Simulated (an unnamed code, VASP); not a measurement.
# Ge2TeO (alpha-NaFeO2 type (invented)) in two plane-wave programs, part 2 of 2

Aim: how closely do two programs agree when they are given the same cell, functional and k mesh? The cell is generated by rule, not measured, and may not be a known phase. The cell is taken from a series of runs on this material, whose earlier steps may have relaxed, scaled, displaced or heated it; both programs get it as it stands.

VASP 6.6.1 and the unnamed code.

So far: The structure; the unnamed code: relaxation of cell and atoms, PBEsol.

### 3. VASP: relaxation of cell and atoms, PBEsol

Level of this step: PBEsol; plane waves and PAW (O, Te, Ge_d); invented cell (VASP).

The same cell, functional, mesh and smearing now go to VASP, with its own data sets.

Lines of VASP's logs that name or quote its potential files are left out.

Contents of INCAR:

```
SYSTEM = Ge2TeO
PREC = Accurate
ENCUT = 600
EDIFF = 1E-07
NELM = 120
ISMEAR = 0
SIGMA = 0.1
LREAL = .FALSE.
ALGO = Normal
GGA = PS
NBANDS = 26
LORBIT = 11
LWAVE = .FALSE.
LCHARG = .FALSE.
ISIF = 3
IBRION = 2
NSW = 80
EDIFFG = -0.005
LASPH = .TRUE.
GGA_COMPAT = .FALSE.
NELMIN = 4
KPAR = 2
```

Contents of POSCAR:

```
Ge2TeO
1.0
    1.8917180000      1.0921840000      5.9207780000
   -1.8917180000      1.0921840000      5.9207780000
    0.0000000000     -2.1843680000      5.9207780000
O Te Ge
1 1 2
Direct
    0.0000000000      0.0000000000      0.0000000000
    0.5000000000      0.5000000000      0.5000000000
    0.2722785193      0.2722785193      0.2722785193
    0.7277214807      0.7277214807      0.7277214807
```

Contents of KPOINTS:

```
Automatic mesh
0
Gamma
15 15 15
0 0 0
```

PAW data sets: O, Te and Ge_d (PBE family, release 64).

Run with:

```bash
mpirun -np 2 vasp_std
```

Numbers of over 12 decimals in the logs are rounded to 6 here.

The log of the run:

```text
[banner, memory and clock lines left out]
running    2 mpi-ranks, on    1 nodes
 distrk:  each k-point on    1 cores,    2 groups
 distr:  one band on    1 cores,    1 groups

 POSCAR found type information on POSCAR O TeGe
 POSCAR found :  3 types and       4 ions
|                                                                             |
|               ----> ADVICE to this user running VASP <----                  |
|                                                                             |
|     You enforced a specific xc type in the INCAR file but a different       |
|     [... a line on the potential file left out ...]
|     I HOPE YOU KNOW WHAT YOU ARE DOING!                                     |
|                                                                             |

 LDA part: xc-table for (Slater+PW92), standard interpolation
 POSCAR, INCAR and KPOINTS ok, starting setup
 FFT: planning ... GRIDC
 FFT: planning ... GRID_SOFT
 FFT: planning ... GRID
 WAVECAR not read
 entering main loop
       N       E                     dE             d eps       ncg     rms          rms(c)
DAV:   1     0.335127101738E+03    0.33513E+03   -0.21071E+04 20868   0.381E+03
DAV:   2     0.356565203383E+02   -0.29947E+03   -0.29180E+03 18424   0.730E+02
DAV:   3    -0.183399453905E+02   -0.53996E+02   -0.52861E+02 21056   0.182E+02
DAV:   4    -0.211160284990E+02   -0.27761E+01   -0.27581E+01 21210   0.434E+01
DAV:   5    -0.211785613722E+02   -0.62533E-01   -0.62444E-01 22988   0.727E+00    0.902E+00
DAV:   6    -0.201749764128E+02    0.10036E+01   -0.14821E+01 24634   0.245E+01    0.743E+00
DAV:   7    -0.195870157232E+02    0.58796E+00   -0.46619E+00 21812   0.888E+00    0.341E+00
DAV:   8    -0.195861017768E+02    0.91395E-03   -0.46338E-01 18622   0.335E+00    0.115E+00
DAV:   9    -0.195824841247E+02    0.36177E-02   -0.40424E-02 29630   0.112E+00    0.228E-01
DAV:  10    -0.195822839054E+02    0.20022E-03   -0.10630E-02 20956   0.680E-01    0.136E-01
DAV:  11    -0.195820821412E+02    0.20176E-03   -0.11708E-03 19594   0.190E-01    0.481E-02
DAV:  12    -0.195821184051E+02   -0.36264E-04   -0.23816E-04 21990   0.851E-02    0.523E-02
DAV:  13    -0.195820934733E+02    0.24932E-04   -0.13402E-04 20800   0.541E-02    0.140E-02
DAV:  14    -0.195820938500E+02   -0.37669E-06   -0.13734E-05 17712   0.204E-02    0.706E-03
DAV:  15    -0.195820938336E+02    0.16342E-07   -0.45512E-07 19778   0.420E-03
   1 F= -.19582094E+02 E0= -.19581413E+02  d E =-.195821E+02
[...]
2 F= -.19582583E+02 E0= -.19581924E+02  d E =-.489594E-03
[...]
3 F= -.19582599E+02 E0= -.19581936E+02  d E =-.505214E-03
[...]
4 F= -.19582724E+02 E0= -.19582063E+02  d E =-.124540E-03
[...]
5 F= -.19582842E+02 E0= -.19582187E+02  d E =-.242835E-03
[...]
6 F= -.19582848E+02 E0= -.19582195E+02  d E =-.248885E-03
 curvature:  -1.83 expect dE=-0.293E-04 dE for cont linesearch -0.110E-06
 trial: gam= 0.09871 g(F)=  0.344E-05 g(S)=  0.126E-04 ort = 0.319E-05 (trialstep = 0.142E+01)
 search vector abs. value=  0.183E-04
 bond charge predicted
       N       E                     dE             d eps       ncg     rms          rms(c)
DAV:   1    -0.195829480258E+02   -0.10011E-03   -0.29794E-03 20322   0.435E-01    0.653E-02
DAV:   2    -0.195828969240E+02    0.51102E-04   -0.14125E-04 23752   0.213E-01    0.401E-02
DAV:   3    -0.195828624092E+02    0.34515E-04   -0.37134E-05 29854   0.131E-01    0.568E-03
DAV:   4    -0.195828628990E+02   -0.48983E-06   -0.12044E-05 20448   0.269E-02    0.310E-03
DAV:   5    -0.195828628146E+02    0.84347E-07   -0.56420E-07 17466   0.767E-03
   7 F= -.19582863E+02 E0= -.19582213E+02  d E =-.148826E-04
 trial-energy change:   -0.000015  1 .order   -0.000014   -0.000023   -0.000005
 step:   1.7842(harm=  1.8650)  dis= 0.00022  next Energy=   -19.582864 (dE=-0.156E-04)
 reached required accuracy - stopping structural energy minimisation
```

OUTCAR, selected parts (step 3):

```text
ion  position               nearest neighbor table
   1  0.000  0.000  0.000-   4 2.44   4 2.44   3 2.44   3 2.44   4 2.44   3 2.44
   2  0.500  0.500  0.500-   3 2.88   3 2.88   4 2.88   4 2.88   3 2.88   4 2.88
   3  0.272  0.272  0.272-   1 2.44   1 2.44   1 2.44   2 2.88   2 2.88   2 2.88
   4  0.728  0.728  0.728-   1 2.44   1 2.44   1 2.44   2 2.88   2 2.88   2 2.88

  LATTYP: Found a trigonal (rhomboedric) cell.
 ALAT       =     6.3108695920
 COS(alpha) =     0.8202932317

 Subroutine GETGRP returns: Found 12 space group operations
 (whereof 12 operations were pure point group operations)

The static configuration has the point symmetry D_3d.

 Found    344 irreducible k-points:

   k-points           NKPTS =    344   k-points in BZ     NKDIM =    344   number of bands    NBANDS=     26

   dimension x,y,z NGX =    50 NGY =   50 NGZ =   50
   dimension x,y,z NGXF=   100 NGYF=  100 NGZF=  100

   ENCUT  =  600.0 eV  44.10 Ry    6.64 a.u.  12.60 12.60 12.60*2*pi/ulx,y,z

   NELECT =      40.0000    total number of electrons

 k-points in reciprocal lattice and weights: Automatic mesh
   0.00000000  0.00000000  0.00000000       0.000
   0.06666667 -0.00000000 -0.00000000       0.002
   0.13333333 -0.00000000  0.00000000       0.002
   0.20000000  0.00000000  0.00000000       0.002
   0.26666667 -0.00000000  0.00000000       0.002
   0.33333333 -0.00000000  0.00000000       0.002
   0.40000000 -0.00000000  0.00000000       0.002
   0.46666667 -0.00000000 -0.00000000       0.002
   0.06666667  0.06666667 -0.00000000       0.002
[...]
0.46666667  0.46666667  0.46666667       0.001
  -0.46666667  0.46666667  0.46666667       0.002

 average (electrostatic) potential at core
       1 -68.7615       2 -87.4890       3 -72.5449       4 -72.5449

 E-fermi :   6.7663

 k-point     1 :       0.0000    0.0000    0.0000
  band No.  band energies     occupation
    ...
     15       3.0807      2.00000
     16       3.0807      2.00000
     17       4.5652      2.00000
     18       6.4448      1.99999
     19       6.4448      1.99999
     20       7.4417      0.00000
     21       7.8813      0.00000
     22       7.9569      0.00000
     23       7.9569      0.00000
     24      12.0659      0.00000
    ...

 k-point     2 :       0.0667   -0.0000   -0.0000
  band No.  band energies     occupation
    ...
     16       3.1607      2.00000
     17       4.5425      2.00000
     18       5.7417      2.00000
     19       6.2981      2.00000
     20       6.7191      1.49560
     21       8.1092      0.00000
     22       8.3141      0.00000
     23       9.0356      0.00000
     24      11.6742      0.00000
     25      12.0189      0.00000
    ...

 k-point     3 :       0.1333   -0.0000    0.0000
  band No.  band energies     occupation
    ...
     16       3.1638      2.00000
     17       4.3754      2.00000
     18       4.9488      2.00000
     19       5.9721      2.00000
     20       6.0094      2.00000
     21       8.4463      0.00000
     22       8.8214      0.00000
     23      10.4279      0.00000
     24      10.7750      0.00000
     25      11.7211      0.00000
    ...

  Total       -0.0059629     -0.0059629     -0.0161361      0.0000000      0.0000000      0.0000000
  in kB       -0.1297149     -0.1297149     -0.3510182      0.0000000      0.0000000      0.0000000
  external PRESSURE =      -0.2034827 kB  Pullay stress =       0.0000000 kB

  energy-cutoff  :      600.00
  volume of cell :       73.65
      direct lattice vectors                 reciprocal lattice vectors
     1.896941419  1.095199743  5.908557579     0.263582204  0.152179242  0.056415348
    -1.896941419  1.095199743  5.908557579    -0.263582204  0.152179242  0.056415348
     0.000000000 -2.190399487  5.908557579     0.000000000 -0.304358484  0.056415348

 POSITION                                       TOTAL-FORCE (eV/Angst)
 -----------------------------------------------------------------------------------
      0.00000     -0.00000      0.00000        -0.000000      0.000000      0.000000
      0.00000      0.00000      8.86284         0.000000      0.000000      0.000000
      0.00000      0.00000      4.83350        -0.000000     -0.000000     -0.001375
      0.00000      0.00000     12.89217        -0.000000      0.000000      0.001375
 -----------------------------------------------------------------------------------
    total drift:                                0.000000     -0.000000      0.000000

  FREE ENERGIE OF THE ION-ELECTRON SYSTEM (eV)
  ---------------------------------------------------
  free  energy   TOTEN  =       -19.5828628146 eV

  energy  without entropy=      -19.5815638893  energy(sigma->0) =      -19.58221335

 reached required accuracy - stopping structural energy minimisation

 total charge
# of ion       s       p       d       tot
------------------------------------------
    1        1.598   3.224   0.000   4.821
    2        1.376   1.991   0.048   3.415
    3        1.343   0.706  10.037  12.086
    4        1.343   0.706  10.037  12.086
--------------------------------------------------
tot          5.661   6.626  20.123  32.409

[... 3 further parts left out ...]
```

The PAW data sets were made with PBE, which is usual practice but a small mismatch for other functionals. The run keeps the 12 symmetry operations of its start, so it cannot find a distortion of lower symmetry.

### 4. Comparison

Known differences besides the potentials themselves: the data sets hold 50 valence electrons in the unnamed code (on its default PAW (the set named soft_2) files) and 40 in VASP; the cutoff is 420 eV in the unnamed code and 600 eV in VASP; the unnamed code makes its cores anew for this functional, VASP keeps those of its PBE data sets; the unnamed code adds a Pulay correction to the stress that steers its cell, VASP none. Total energies have different zeros and are not compared.

The two programs side by side:

```tsv
quantity	unnamed code	VASP	difference
volume (Å³)	73.62	73.65	-0.05 %
edge a after relaxation, in the typed setting (Å)	6.299	6.301	-0.04 %
```

### 5. Results

- difference in volume (relaxation of cell and atoms, PBEsol): -0.048 %

**Reading.** The difference in volume is -0.048 % (relaxation of cell and atoms, PBEsol), within the 1.2 % picked in this series as the mark of a large difference, as far as the stopping tolerances let one tell. The data sets hold unlike numbers of valence electrons (50 in the unnamed code and 40 in VASP), so part of the differences may come from the potentials. How closely two codes agree says nothing of how well the functional describes the real material.

[Lines on the potential files, build, host, timing and source positions are cut from VASP's logs without a mark.]

[Logs are printed without paths, hosts, clocks, repeated set-up lines and the standing remarks that a program may print on its own settings, such as how far it seeks lower states.]

[Hosts, paths, dates, database ids (printed as entryN), source tags and the programs' standing remarks are cut or masked in the printed files.]

[VASP runs that did not converge can be left out without a line of their own.]
